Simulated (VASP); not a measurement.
Level of theory: AM05 GGA, VASP's PBE PAW potentials (set 64) (plane waves; VASP).

Input for VASP

File KPOINTS:
```
Automatic mesh
0
Gamma
9 9 9
0 0 0
```

**INCAR**
```
! general
SYSTEM   =  Yb
PREC     =  Accurate
ENCUT    =  520
LREAL    =  .FALSE.
LASPH    =  .TRUE.

! electronic loop
EDIFF    =  1E-7
NELM     =  100
ALGO     =  Normal
LMAXMIX  =  6

! smearing
ISMEAR   =  0
SIGMA    =  0.05

! functional
GGA      =  AM

! ions
ISIF     =  2

! output
LWAVE    =  .FALSE.
LCHARG   =  .FALSE.
```

POSCAR:
```
Yb
1
    0.0000000000     2.6891693164     2.6891693164
    2.6891693164     0.0000000000     2.6891693164
    2.6891693164     2.6891693164     0.0000000000
Yb
1
Direct
  0.0000000000   0.0000000000   0.0000000000
```

POTCAR, in this order: Yb_2 (PBE.64 set). Program: vasp_std.

What VASP printed:

OUTCAR:
```
 ion  position               nearest neighbor table
   1  0.000  0.000  0.000-
  LATTYP: Found a face centered cubic cell.
 ALAT       =     5.3783386328
 Subroutine PRICEL returns:
 Original cell was already a primitive cell.
 Subroutine GETGRP returns: Found 48 space group operations
The static configuration has the point symmetry O_h .
The dynamic configuration has the point symmetry O_h .
 Subroutine INISYM returns: Found 48 space group operations
 Subroutine IBZKPT returns following result:
 Found     35 irreducible k-points:

 Following reciprocal coordinates:
            Coordinates               Weight
  0.000000  0.000000  0.000000      1.000000
  0.111111  0.000000  0.000000      8.000000
  0.222222  0.000000  0.000000      8.000000
  0.333333  0.000000  0.000000      8.000000
  0.444444  0.000000  0.000000      8.000000
  0.111111  0.111111  0.000000      6.000000
  0.222222  0.111111  0.000000     24.000000
  0.333333  0.111111  0.000000     24.000000
  0.444444  0.111111  0.000000     24.000000
 -0.444444  0.111111  0.000000     24.000000
...
```

### OSZICAR
```
       N       E                     dE             d eps       ncg     rms          rms(c)
DAV:   1     0.245311196724E+01    0.24531E+01   -0.44134E+03   600   0.868E+02
DAV:   2    -0.150590691601E+01   -0.39590E+01   -0.39121E+01   664   0.476E+01
DAV:   3    -0.153552612383E+01   -0.29619E-01   -0.29619E-01   800   0.466E+00
DAV:   4    -0.153557572662E+01   -0.49603E-04   -0.49603E-04   736   0.164E-01
DAV:   5    -0.153557576028E+01   -0.33660E-07   -0.33662E-07   824   0.476E-03    0.802E+00
DAV:   6    -0.154354100374E+01   -0.79652E-02   -0.12467E-03   664   0.365E-01    0.480E+00
DAV:   7    -0.154715630920E+01   -0.36153E-02   -0.35098E-03   664   0.591E-01    0.488E-02
DAV:   8    -0.154715209864E+01    0.42106E-05   -0.50892E-05   648   0.706E-02    0.127E-02
DAV:   9    -0.154715287021E+01   -0.77157E-06   -0.10253E-05   752   0.338E-02    0.235E-03
DAV:  10    -0.154715259800E+01    0.27221E-06   -0.10259E-06   608   0.838E-03    0.969E-04
DAV:  11    -0.154715259829E+01   -0.28717E-09   -0.50558E-08   440   0.206E-03
   1 F= -.15471526E+01 E0= -.15471378E+01  d E =-.296646E-04
```

**OUTCAR**
```
------------------------ aborting loop because EDIFF is reached ----------------------------------------
  FORCE on cell =-STRESS in cart. coord.  units (eV):
  Direction    XX          YY          ZZ          XY          YZ          ZX
  --------------------------------------------------------------------------------------
  Total       -0.0861304     -0.0861304     -0.0861304      0.0000000      0.0000000      0.0000000
  in kB       -3.5479938     -3.5479938     -3.5479938      0.0000000      0.0000000      0.0000000
  external PRESSURE =      -3.5479938 kB  Pullay stress =       0.0000000 kB
  volume of cell :       38.89
      direct lattice vectors                 reciprocal lattice vectors
     0.000000000  2.689169316  2.689169316    -0.185931022  0.185931022  0.185931022
     2.689169316  0.000000000  2.689169316     0.185931022 -0.185931022  0.185931022
     2.689169316  2.689169316  0.000000000     0.185931022  0.185931022 -0.185931022
 POSITION                                       TOTAL-FORCE (eV/Angst)
 -----------------------------------------------------------------------------------
      0.00000      0.00000      0.00000         0.000000     -0.000000     -0.000000
 -----------------------------------------------------------------------------------
    total drift:                               -0.000000     -0.000000     -0.000000
  FREE ENERGIE OF THE ION-ELECTRON SYSTEM (eV)
  ---------------------------------------------------
  free  energy   TOTEN  =        -1.5471525983 eV

  energy  without entropy=       -1.5471229337  energy(sigma->0) =       -1.54713777
```
(Selected blocks of OUTCAR.)

The filled 4f shell of divalent Yb is frozen in the core of the potential, so the 4f levels are missing from the bands. Being full, the shell carries no magnetic moment.

The compound is Yb in the fcc structure. This cell is one point of a volume scan, at 1.03 of the reference volume.
